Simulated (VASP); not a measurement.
```
CdSe
1.0
    2.16691    -3.74072     0.00000
    2.16691     3.74072     0.00000
    0.00000     0.00000     7.18797
Cd Se
2 2
Direct
  0.66667   0.33333   0.50000
  0.33333   0.66667   0.00000
  0.66667   0.33333   0.87600
  0.34235   0.67568   0.37600
```

The numbers are results of PBE GGA, VASP's PBE PAW potentials (set 64) (plane waves; VASP), not measurements. Settings: 400 eV cut-off, 5×5×3 Γ-centred mesh, Gaussian smearing of 0.050 eV, potentials Cd Se.

Q: What does the run give for the energy per atom (σ→0)?

A: 
The energy per atom (σ→0) is -2.738 eV/atom.

The absolute energy has meaning only against runs of the same code, potentials and settings.

The compound is CdSe in the wurtzite structure. The cell was not relaxed at this level, atoms are displaced from their ideal sites.
